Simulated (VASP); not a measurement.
Calculation: PBE GGA with D3 dispersion (zero damping), VASP's PBE PAW potentials (set 64) (plane waves; VASP).

VASP input:

KPOINTS:
```
K-points
0
Gamma
7 7 7
```

INCAR:
```
ENCUT=520
EDIFF=1E-6
IVDW=11   ! D3, zero damping
PREC=Accurate
IBRION=2   ! conjugate gradients
ISMEAR=0   ! Gaussian
ALGO=Normal   ! blocked Davidson
NELM=100
NSW=60
LASPH=.TRUE.   ! aspherical one-centre terms
ISIF=3
SYSTEM=Sb
SIGMA=0.05   ! width (eV)
GGA=PE   ! PBE
LWAVE=.FALSE.
LREAL=.FALSE.   ! projection in real space or not
LCHARG=.FALSE.
EDIFFG=-0.01   ! ionic stop
LMAXMIX=4
```

File POSCAR:
```
Sb
1
    3.9571134762    -2.1810369844    -0.0159111676
    3.9571134762     2.1810369844    -0.0159111676
    2.7694128303    -0.0000000000     3.5701923626
Sb
2
Direct
  0.2343864776   0.2343864776   0.2343864776
  0.7656135224   0.7656135224   0.7656135224
```

POTCAR, in this order: Sb (PBE.64 set). Program: vasp_std.

Output of the run:

OSZICAR:
```
       N       E                     dE             d eps       ncg     rms          rms(c)
DAV:   1     0.375843304640E+02    0.37584E+02   -0.36507E+03   792   0.871E+02
DAV:   2    -0.668327665495E+01   -0.44268E+02   -0.43177E+02  1087   0.123E+02
DAV:   3    -0.827292628995E+01   -0.15896E+01   -0.15682E+01   959   0.286E+01
DAV:   4    -0.828897954403E+01   -0.16053E-01   -0.16047E-01   966   0.311E+00
DAV:   5    -0.828910409256E+01   -0.12455E-03   -0.12455E-03   915   0.299E-01    0.287E+00
DAV:   6    -0.828945729699E+01   -0.35320E-03   -0.19536E-03   883   0.408E-01    0.173E+00
DAV:   7    -0.828965658153E+01   -0.19928E-03   -0.51355E-03   805   0.638E-01    0.857E-02
DAV:   8    -0.828978017714E+01   -0.12360E-03   -0.14043E-04   928   0.936E-02    0.188E-02
DAV:   9    -0.828980279604E+01   -0.22619E-04   -0.28508E-05   813   0.405E-02    0.396E-03
DAV:  10    -0.828980391445E+01   -0.11184E-05   -0.22155E-06   865   0.102E-02    0.125E-03
DAV:  11    -0.828980398864E+01   -0.74196E-07   -0.28155E-07   407   0.414E-03
   1 F= -.88097369E+01 E0= -.88097369E+01  d E =-.880974E+01
       N       E                     dE             d eps       ncg     rms          rms(c)
DAV:   1    -0.828933039954E+01    0.47351E-03   -0.19422E-03   845   0.268E-01    0.262E-02
DAV:   2    -0.828931187779E+01    0.18522E-04   -0.57258E-05   852   0.561E-02    0.150E-02
DAV:   3    -0.828930437631E+01    0.75015E-05   -0.31147E-05   886   0.307E-02    0.333E-03
DAV:   4    -0.828930451188E+01   -0.13557E-06   -0.13855E-06   479   0.961E-03
   2 F= -.88098193E+01 E0= -.88098193E+01  d E =-.823632E-04
       N       E                     dE             d eps       ncg     rms          rms(c)
DAV:   1    -0.828909645069E+01    0.20793E-03   -0.27191E-04   846   0.100E-01    0.942E-03
DAV:   2    -0.828909393480E+01    0.25159E-05   -0.80542E-06   853   0.210E-02    0.534E-03
DAV:   3    -0.828909317882E+01    0.75597E-06   -0.44450E-06   833   0.116E-02
   3 F= -.88098263E+01 E0= -.88098263E+01  d E =-.893357E-04
       N       E                     dE             d eps       ncg     rms          rms(c)
DAV:   1    -0.828958302956E+01   -0.48909E-03   -0.16837E-03   819   0.236E-01    0.247E-02
DAV:   2    -0.828957073090E+01    0.12299E-04   -0.37445E-05   827   0.482E-02    0.144E-02
DAV:   3    -0.828956148302E+01    0.92479E-05   -0.19394E-05   876   0.244E-02    0.380E-03
DAV:   4    -0.828956149625E+01   -0.13229E-07   -0.37683E-07   409   0.526E-03
   4 F= -.88098457E+01 E0= -.88098457E+01  d E =-.194546E-04
```

**OUTCAR**
```
------------------------ aborting loop because EDIFF is reached ----------------------------------------
 Edisp (eV)   -0.52028
  FORCE on cell =-STRESS in cart. coord.  units (eV):
  Direction    XX          YY          ZZ          XY          YZ          ZX
  --------------------------------------------------------------------------------------
  Total      -0.00445    -0.00740    -0.00708     0.00000     0.00000     0.00098
  in kB      -0.11527    -0.19186    -0.18346     0.00000     0.00000     0.02537
  external pressure =       -0.16 kB  Pullay stress =        0.00 kB
  volume of cell :       61.80
      direct lattice vectors                 reciprocal lattice vectors
     3.948064775 -2.183617395 -0.020477438     0.126138696 -0.228977843 -0.097485789
     3.948064775  2.183617395 -0.020477438     0.126138696  0.228977843 -0.097485789
     2.758958948  0.000000000  3.569868855     0.001447111  0.000000000  0.279003942
 POSITION                                       TOTAL-FORCE (eV/Angst)
 -----------------------------------------------------------------------------------
      2.49623      0.00000      0.82674         0.002558      0.000000      0.000847
      8.15886      0.00000      2.70218        -0.002558      0.000000     -0.000847
 -----------------------------------------------------------------------------------
    total drift:                               -0.000000     -0.000000      0.000000
  FREE ENERGIE OF THE ION-ELECTRON SYSTEM (eV)
  ---------------------------------------------------
  free  energy   TOTEN  =        -8.8098457257 eV

  energy  without entropy=       -8.8098457254  energy(sigma->0) =       -8.80984573

 reached required accuracy - stopping structural energy minimisation
```
(Selected blocks of OUTCAR.)

**CONTCAR**
```
Sb
   1.00000000000000
     3.9480647754319333   -2.1836173949510327   -0.0204774383737158
     3.9480647754319333    2.1836173949510327   -0.0204774383737158
     2.7589589475178329    0.0000000000000000    3.5698688548066477
  Sb
     2
Direct
     0.2342755400146635    0.2342755400146635    0.2342755400146567
     0.7657244599853364    0.7657244599853364    0.7657244599853433
```

### OUTCAR
```
 val. band max:        6.6947410766   @ k =   0.4286   0.2857   0.2857

 cond. band min:       7.0804495734   @ k =   0.4286   0.0000  -0.0000


 Fermi energy:         6.8877326473

 k-point     1 :       0.0000    0.0000    0.0000
  band No.  band energies     occupation
      1      -5.5272      2.00000
      2       2.0892      2.00000
      3       5.0890      2.00000
      4       5.1929      2.00000
      5       5.1929      2.00000
      6       9.1232      0.00000
      7       9.6829      0.00000
      8       9.6829      0.00000
      9      12.0088      0.00000

 k-point     2 :       0.1429    0.0000   -0.0000
  band No.  band energies     occupation
      1      -5.3092      2.00000
      2       1.2195      2.00000
      3       5.1094      2.00000
      4       5.1612      2.00000
      5       5.5666      2.00000
      6       8.8758      0.00000
      7       9.1400      0.00000
      8       9.1566      0.00000
      9      11.5402      0.00000

 k-point     3 :       0.2857   -0.0000   -0.0000
  band No.  band energies     occupation
      1      -4.6641      2.00000
      2      -0.4350      2.00000
      3       5.1286      2.00000
      4       5.1686      2.00000
      5       6.0503      2.00000
      6       7.9764      0.00000
      7       8.1262      0.00000
      8       8.1819      0.00000
      9      12.2247      0.00000

 k-point     4 :       0.4286    0.0000   -0.0000
  band No.  band energies     occupation
      1      -3.6457      2.00000
      2      -2.0667      2.00000
      3       5.1484      2.00000
      4       5.3135      2.00000
      5       6.4681      2.00000
      6       7.0804      0.00000
      7       7.3659      0.00000
      8       7.5232      0.00000
      9      13.9023      0.00000

 k-point     5 :       0.1429    0.1429   -0.0000
  band No.  band energies     occupation
      1      -5.2490      2.00000
      2       1.1588      2.00000
      3       4.5748      2.00000
...
```

Unless said otherwise, spin-orbit coupling is left out, though it shifts the bands of the heavy elements here.

The compound is Sb in the a7 structure. This run relaxes it. The gap of 0.39 eV between the printed band edges is an artefact of the 7×7×7 mesh, which misses the small electron and hole pockets: antimony is a semimetal. Symmetry was kept, so distortions that lower it aren't found. The start is the result of an earlier pass.
